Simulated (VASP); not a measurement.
Consider the following.

```
CELL_PARAMETERS angstrom
      0.00000     3.29328     3.29328
      3.29328     0.00000     3.29328
      3.29328     3.29328     0.00000
ATOMIC_POSITIONS crystal
  Sn 0.00000 0.00000 0.00000
  Sn 0.25000 0.25000 0.25000
```

Method: PBE GGA, VASP's PBE PAW potentials (set 64) (plane waves; VASP). Run with 520 eV cut-off, 10×10×10 Γ-centred mesh, first-order Methfessel-Paxton smearing of 0.10 eV, potentials Sn_d.

Task: Give the stress tensor in GPa (positive for a compressed cell).

Result: 
```
1.14  0.00  0.00
0.00  1.14  0.00
0.00  0.00  1.14
```
The pressure is its mean diagonal, 1.14 GPa.

The compound is Sn in the diamond structure, grey tin, stable below 13 °C. This cell is one point of a volume scan, at 0.97 of the reference volume.
